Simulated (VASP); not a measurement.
Data:

Li$_{2}$S has the cubic space group Fm-3m (No. 225), the anti-fluorite structure, Pearson symbol cF12. Cell: a = b = c = 5.654 Å, α = β = γ = 90.00°. Li on 8c is coordinated by 4 S at 2.448 Å (tetrahedral). S on 4a is coordinated by 8 Li at 2.448 Å (cubic). (Neighbours: up to the widest gap in distance over summed covalent radii, below 1.35, at either atom; cation-cation and far metal-metal contacts left out.)
(The calculation used a cell of 3 atoms; values per cell refer to that cell.)

Calculation: PBEsol GGA, VASP's PBE PAW potentials (set 64) (plane waves; VASP). Numerical set-up: 600 eV cut-off, 6×6×6 Γ-centred mesh, Gaussian smearing of 0.050 eV, potentials Li_sv S.

Each relaxation starts from this cell; other phases were not tried.

Question: The cell is relaxed at 2 GPa. What happens?

Answer: The volume per atom goes from 15.07 to 14.42 Å³ (-4.3 %), and the cell becomes a = b = c = 5.573 Å, α = β = γ = 90.00°, space group Fm-3m. The gap on the mesh goes from 3.20 to 3.17 eV.

Question: The cell is relaxed at 20 GPa. What happens?

Answer: The volume per atom goes from 15.07 to 11.43 Å³ (-24.1 %), and the cell becomes a = 5.157 Å, b = 5.157 Å, c = 5.157 Å, α = 90.00°, β = 90.00°, γ = 90.00°, space group Fm-3m. The gap on the mesh goes from 3.20 to 2.85 eV.

Failed runs are left out, and for metals the shear rows, which the mesh's noise covers.

The compound is Li2S in the antifluorite structure.
